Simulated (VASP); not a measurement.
A convergence study with VASP on CsPbCl₃ (cubic perovskite): one setting is varied, all else stays as given below, so the limit is that of these other settings. The cell's lengths are 1 % over those of the tabulated start and one atom is moved, so it is off equilibrium.

```
CELL_PARAMETERS angstrom
      5.66610     0.00000     0.00000
      0.00000     5.66610     0.00000
      0.00000     0.00000     5.66610
ATOMIC_POSITIONS crystal
  Cs 0.00000 0.00000 0.00000
  Pb 0.50000 0.50000 0.50000
  Cl 0.50000 0.00000 0.50000
  Cl 0.00000 0.50000 0.50000
  Cl 0.51070 0.50000 0.00000
```

Level of theory: PBE GGA, VASP's PBE PAW potentials (set 64) (plane waves; VASP 6.6.1). The tightest run used: 1000 eV cut-off, 5×5×5 Γ-centred mesh, Gaussian smearing of 0.050 eV, potentials Cs_sv Pb_d Cl.

Gaps are read on the run's mesh, which can miss a band edge.

```json
[
 {"setting": "ENCUT = 150", "E (eV/atom)": "-2.3827", "pressure (GPa)": "-72.84", "largest force (eV/Å)": "0.011", "gap on the mesh (eV)": "3.097", "plane waves": "772"},
 {"setting": "ENCUT = 200", "E (eV/atom)": "-3.4773", "pressure (GPa)": "-8.69", "largest force (eV/Å)": "0.013", "gap on the mesh (eV)": "3.004", "plane waves": "1189"},
 {"setting": "ENCUT = 250", "E (eV/atom)": "-3.5086", "pressure (GPa)": "-0.50", "largest force (eV/Å)": "0.011", "gap on the mesh (eV)": "3.014", "plane waves": "1647"}
]
```

Task: These are the cheaper rows. Estimate the results at ENCUT = 1000, and how far the last row shown lies from them.

Result: 
| quantity | tightest run | last row shown is off by |
|---|---|---|
| E (eV/atom) | -3.5108 | 0.0021 |
| pressure (GPa) | 0.83 | -1.33 |
| largest force (eV/Å) | 0.011 | 0.000 |
| gap on the mesh (eV) | 3.013 | 0.001 |

Left out are rungs that failed or repeat a setting and relaxations that didn't move; long series are thinned to 24 rows.

The compound is CsPbCl3 in the cubic perovskite structure, the ideal cubic form; the compound distorts at low or room temperature. The cell was not relaxed at this level, it is distorted from the ideal structure.
